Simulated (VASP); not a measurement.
# Si in VASP: single point with PBE+D3(BJ)

Aim: the single point of Si with PBE+D3(BJ).

All numbers are computed with VASP 6.6.1; they aren't measurements. Logs are shortened: lines on timing, memory, paths and dates and some standing lists are left out, and cuts for length are marked.

## (1) The cell of the first run

The cell holds a slab with vacuum, 3 atoms: a = 3.848 Å, b = 3.848 Å, c = 15.971 Å, α = 90.00°, β = 90.00°, γ = 120.00°.

## (2) Single point, PBE+D3(BJ), collinear spin

Input file INCAR:

```
SYSTEM = Si
  ALGO = Normal
  DIPOL = 0.5 0.5 0.317
  EDIFF = 1E-6
  ENCUT = 520
  GGA = PE
  IDIPOL = 3
  ISIF = 2
  ISMEAR = 0
  ISPIN = 2
  IVDW = 12
  LASPH = .True.
  LCHARG = .False.
  LDIPOL = .True.
  LORBIT = 11
  LREAL = .False.
  LWAVE = .False.
  MAGMOM = 0 0 2
  NBANDS = 17
  NELM = 150
  PREC = Accurate
  SIGMA = 0.1
```

Input file KPOINTS:

```
k-points
0
Gamma
  9 9 1
  0 0 0
```

Input file POSCAR:

```
Si
1.0
    3.8475254770      0.0000000000      0.0000000000
   -1.9237627385      3.3320548047      0.0000000000
    0.0000000000      0.0000000000     15.9707979058
Si
3
Direct
    0.3333333333      0.6666666667      0.2799357886
    0.6666666667      0.3333333333      0.2504571170
    0.3333333333      0.8333333333      0.4202384046
```

Potentials or basis: VASP PAW PBE potentials, release 64 (Si).

Command:

```sh
cat potpaw_PBE.64/Si/POTCAR > POTCAR
mpirun -np 1 vasp_std > vasp.out
```

OUTCAR:

```text
SYSTEM = Si
   EDIFF = 1E-6
   ENCUT = 520
   GGA = PE
   ISIF = 2
   ISMEAR = 0
   ISPIN = 2
   IVDW = 12
   LASPH = .True.
   LORBIT = 11
   LREAL = .False.
   NELM = 150
   PREC = Accurate
 IVDW          = 12

 ion  position               nearest neighbor table
   1  0.333  0.667  0.280-   2 2.27   2 2.27   2 2.27   3 2.33
   2  0.667  0.333  0.250-   1 2.27   1 2.27   1 2.27
   3  0.333  0.833  0.420-   1 2.33

  LATTYP: Found a hexagonal cell.
 ALAT       =     3.8475254770
 C/A-ratio  =     4.1509271352

  Lattice vectors:

 A1 = (   3.8475254770,   0.0000000000,   0.0000000000)
 A2 = (  -1.9237627385,   3.3320548047,   0.0000000000)
 A3 = (   0.0000000000,   0.0000000000,  15.9707979058)

Analysis of symmetry for initial positions (statically):
=====================================================================
 Subroutine PRICEL returns:
 Original cell was already a primitive cell.

 Routine SETGRP: Setting up the symmetry group for a
 hexagonal supercell.

 Subroutine GETGRP returns: Found  1 space group operations
 (whereof  1 operations were pure point group operations)
 out of a pool of 24 trial point group operations.

The static configuration has the point symmetry C_1 .

Analysis of symmetry for dynamics (positions and initial velocities):
=====================================================================
 Subroutine PRICEL returns:
 Original cell was already a primitive cell.

 Routine SETGRP: Setting up the symmetry group for a
 hexagonal supercell.

 Subroutine GETGRP returns: Found  1 space group operations
 (whereof  1 operations were pure point group operations)
 out of a pool of 24 trial point group operations.

The dynamic configuration has the point symmetry C_1 .

Analysis of structural, dynamic, and magnetic symmetry:
=====================================================================
 Subroutine PRICEL returns:
 Original cell was already a primitive cell.

 Routine SETGRP: Setting up the symmetry group for a
 hexagonal supercell.

 Subroutine GETGRP returns: Found  1 space group operations
 (whereof  1 operations were pure point group operations)
 out of a pool of 24 trial point group operations.

The overall configuration has the point symmetry C_1 .

 Subroutine INISYM returns: Found  1 space group operations
 (whereof  1 operations are pure point group operations),
 and found     1 'primitive' translations

----------------------------------------------------------------------------------------

                                     Primitive cell

  volume of cell :     204.7483

  direct lattice vectors                    reciprocal lattice vectors
     3.847525477  0.000000000  0.000000000     0.259907311  0.150057556  0.000000000
    -1.923762739  3.332054805  0.000000000     0.000000000  0.300115112  0.000000000
     0.000000000  0.000000000 15.970797906     0.000000000  0.000000000  0.062614279

  length of vectors
     3.847525477  3.847525477 15.970797906     0.300115112  0.300115112  0.062614279

  position of ions in fractional coordinates (direct lattice)
     0.333333333  0.666666667  0.279935789
     0.666666667  0.333333333  0.250457117
     0.333333333  0.833333333  0.420238405

  ion indices of the primitive-cell ions
   primitive index   ion index
                 1           1
                 2           2
                 3           3

----------------------------------------------------------------------------------------

 KPOINTS: k-points

Automatic generation of k-mesh.
 Grid dimensions read from file:
 generate k-points for:    9    9    1

 Generating k-lattice:

  Cartesian coordinates                     Fractional coordinates (reciprocal lattice)
     0.028878590  0.016673062  0.000000000     0.111111111 -0.000000000  0.000000000
     0.000000000  0.033346124  0.000000000     0.000000000  0.111111111  0.000000000
     0.000000000  0.000000000  0.062614279     0.000000000  0.000000000  1.000000000

  Length of vectors
     0.033346124  0.033346124  0.062614279

  Shift w.r.t. Gamma in fractional coordinates (k-lattice)
     0.000000000  0.000000000  0.000000000

 Subroutine IBZKPT returns following result:
 ===========================================

 Found     41 irreducible k-points:

 Following reciprocal coordinates:
            Coordinates               Weight
  0.000000  0.000000  0.000000      1.000000
  0.111111  0.000000  0.000000      2.000000
  0.000000  0.111111  0.000000      2.000000
 -0.111111  0.111111  0.000000      2.000000
  0.222222 -0.000000  0.000000      2.000000
  0.000000  0.222222  0.000000      2.000000
[... 16 lines left out ...]
  0.333333  0.111111  0.000000      2.000000
 -0.111111  0.444444  0.000000      2.000000
 [... further k-points ...]
   k-points           NKPTS =     41   k-points in BZ     NKDIM =     41   number of bands    NBANDS=     17
   number of dos      NEDOS =    301   number of ions     NIONS =      3
   total plane-waves  NPLWV = 108000
   dimension x,y,z NGX =    30 NGY =   30 NGZ =  120
   dimension x,y,z NGXF=    60 NGYF=   60 NGZF=  240
   ions per type =               3
   NGX,Y,Z   is equivalent  to a cutoff of  12.96, 12.96, 12.49 a.u.
   NGXF,Y,Z  is equivalent  to a cutoff of  25.93, 25.93, 24.98 a.u.
 SYSTEM =  Si
   PREC   = accura    normal or accurate (medium, high low for compatibility)
   ISTART =      0    job   : 0-new  1-cont  2-samecut
   ICHARG =      2    charge: 1-file 2-atom 10-const
   ISPIN  =      2    spin polarized calculation?
   LNONCOLLINEAR =      F non collinear calculations
   LSORBIT =      F    spin-orbit coupling
   LASPH  =      T    aspherical Exc in radial PAW
   ENCUT  =  520.0 eV  38.22 Ry    6.18 a.u.   7.15  7.15 29.70*2*pi/ulx,y,z
   NELM   =    150;   NELMIN=  2; NELMDL= -5     # of ELM steps
   EDIFF  = 0.1E-05   stopping-criterion for ELM
   LREAL  =      F    real-space projection
   EDIFFG = 0.1E-04   stopping-criterion for IOM
   NSW    =      0    number of steps for IOM
   IBRION =     -1    ionic relax: 0-MD 1-quasi-New 2-CG
   NFREE  =      0    steps in history (QN), initial steepest desc. (CG)
   ISIF   =      2    stress and relaxation
   ISYM   =      2    0-nonsym 1-usesym 2-fastsym
   POTIM  = 0.5000    time-step for ionic-motion
   TEBEG  =    0.0;   TEEND  =   0.0 temperature during run
   PSTRESS=    0.0 pullay stress
   NELECT =      12.0000    total number of electrons
   NUPDOWN=      -1.0000    fix difference up-down
   EMIN   =  10.00;   EMAX   =-10.00  energy-range for DOS
   EFERMI =   0.00;   METHOD = LEGACY
   ISMEAR =     0;   SIGMA  =   0.10  broadening in eV -4-tet -1-fermi 0-gaus
   EFERMI_NEDOS =   21; number of points for ismear=-14 and -15
   IALGO  =     38    algorithm
   IMIX   =      4    mixing-type and parameters
     AMIX     =   0.40;   BMIX     =  1.00
     AMIX_MAG =   1.60;   BMIX_MAG =  1.00
  volume/ion in A,a.u.               =      68.25       460.57
  Fermi-wavevector in a.u.,A,eV,Ry     =   0.635909  1.201694  5.501932  0.404381
  Thomas-Fermi vector in A             =   1.700401
   LORBIT       =     11    0 simple, 1 ext, 2 COOP (PROOUT), +10 PAW based schemes
   GGA     = PE    functional components
   LHFCALC =     F    Hartree Fock is set to
   AEXX    =    0.0000 exact exchange contribution
   IVDW    =    12    specifies the selected vdW correction
   LEPSILON=     F    determine dielectric tensor
   LRPA    =     F    only Hartree local field effects (RPA)
 spin polarized calculation
 Gauss-broadening in eV      SIGMA  =   0.10
  energy-cutoff  :      520.00
  volume of cell :      204.75
 maximum number of plane-waves:      5534
 NGX is ok and might be reduce to    30
   NGX = 15   NGY = 15   NGZ = 59

 dipolmoment           0.000000      0.000000     -0.002032 electrons x Angstroem

 number of electron      12.0000001 magnetization       0.0000142

 number of electron      12.0000001 magnetization      -0.0000054

 dipolmoment           0.000000      0.000000      0.046133 electrons x Angstroem

 Free energy of the ion-electron system (eV)
  ---------------------------------------------------
  ext. energy  EPLUGINS =         0.00000000
  ---------------------------------------------------
  free energy    TOTEN  =       -13.32348154 eV

  energy without entropy =      -13.31680495  energy(sigma->0) =      -13.32014325

 E-fermi :  -1.1555     XC(G=0):  -3.8029

 val. band max:       -1.1677752429   @ k =  -0.4444   0.2222   0.0000
 cond. band min:      -1.1309079802   @ k =   0.4444  -0.0000   0.0000
 fundamental gap:      0.0368672627
 Fermi energy:        -1.1554940971

 spin component 1

 k-point     1 :       0.0000    0.0000    0.0000
  band No.  band energies     occupation
      1     -13.1338      1.00000
      2      -8.9010      1.00000
      3      -4.5940      1.00000
      4      -3.0369      1.00000
      5      -2.9185      1.00000
      6      -0.8644      0.00002
[... 457 lines left out ...]
      4      -4.8961      1.00000
      5      -3.5611      1.00000
      6      -2.3916      1.00000
[... 9 lines left out ...]
     16       6.1051      0.00000
     17       6.3716      0.00000

 [... further k-points ...]

 spin component 2

 k-point     1 :       0.0000    0.0000    0.0000
  band No.  band energies     occupation
      1     -13.1338      1.00000
      2      -8.9010      1.00000
      3      -4.5940      1.00000
      4      -3.0369      1.00000
      5      -2.9185      1.00000
      6      -0.8644      0.00002
[... 457 lines left out ...]
      4      -4.8961      1.00000
      5      -3.5611      1.00000
      6      -2.3916      1.00000
[... 9 lines left out ...]
     16       6.1169      0.00000
     17       6.3645      0.00000

 [... further k-points ...]

------------------------ aborting loop because EDIFF is reached ----------------------------------------

 vacuum level on the upper side and lower side of the slab       (xc-potential included)         0.215        -0.325

 Edisp (eV)   -0.72100

 E8    (eV) :    -0.3177

  FORCE on cell =-STRESS in cart. coord.  units (eV):
  Direction    XX          YY          ZZ          XY          YZ          ZX
  --------------------------------------------------------------------------------------
  -------------------------------------------------------------------------------------
  Total      -0.64266    -0.81485     0.12393    -0.14169     0.22646     0.15674
  in kB      -5.02884    -6.37626     0.96980    -1.10873     1.77208     1.22653
  external pressure =       -3.48 kB  Pullay stress =        0.00 kB

 VOLUME and BASIS-vectors are now :
 -----------------------------------------------------------------------------
  energy-cutoff  :      520.00
  volume of cell :      204.75
      direct lattice vectors                 reciprocal lattice vectors
     3.847525477  0.000000000  0.000000000     0.259907311  0.150057556  0.000000000
    -1.923762739  3.332054805  0.000000000     0.000000000  0.300115112  0.000000000
     0.000000000  0.000000000 15.970797906     0.000000000  0.000000000  0.062614279

 POSITION                                       TOTAL-FORCE (eV/Angst)
 -----------------------------------------------------------------------------------
     -0.00000      2.22137      4.47080        -0.025818      0.094138      0.223426
      1.92376      1.11068      4.00000        -0.036470     -0.161312     -0.236243
     -0.32063      2.77671      6.71154         0.062288      0.067174      0.012817
 -----------------------------------------------------------------------------------
    total drift:                                0.000006     -0.000002      0.000027

  FREE ENERGIE OF THE ION-ELECTRON SYSTEM (eV)
  ---------------------------------------------------
  free  energy   TOTEN  =       -14.0444791700 eV

  energy  without entropy=      -14.0378025782  energy(sigma->0) =      -14.04114087

 vacuum level on the upper side and lower side of the slab         3.462         2.766

 total charge

# of ion       s       p       d       tot
------------------------------------------
    1        0.752   0.971   0.000   1.723
    2        0.793   0.892   0.000   1.685
    3        0.928   0.594   0.000   1.522
--------------------------------------------------
tot          2.473   2.457   0.000   4.930

 magnetization (x)

# of ion       s       p       d       tot
------------------------------------------
    1       -0.000   0.000   0.000   0.000
    2        0.000   0.000   0.000   0.000
    3       -0.000  -0.000   0.000  -0.000
--------------------------------------------------
tot         -0.000  -0.000   0.000  -0.000
```

It took 8.2 min on 1 thread of Intel Xeon Platinum 8259CL at 2.50GHz (Skylake/Cascade Lake), shared host; peak memory 0.51 GiB.

Results:

```
Free energy                                           : -14.0445 eV
Largest force                                         : 0.288 eV/Å
Band gap on the k mesh                                : zero (filled and empty bands overlap)
Net moment                                            : 0.00 μB per cell
Valence electrons inside the program's atomic spheres : Si 1.72, 1.69, 1.52
Dispersion energy per atom                            : -0.240 eV
```

Forces on the atoms (eV/Å):
```
Si  -0.026  0.094  0.223
Si  -0.036 -0.161 -0.236
Si   0.062  0.067  0.013
```
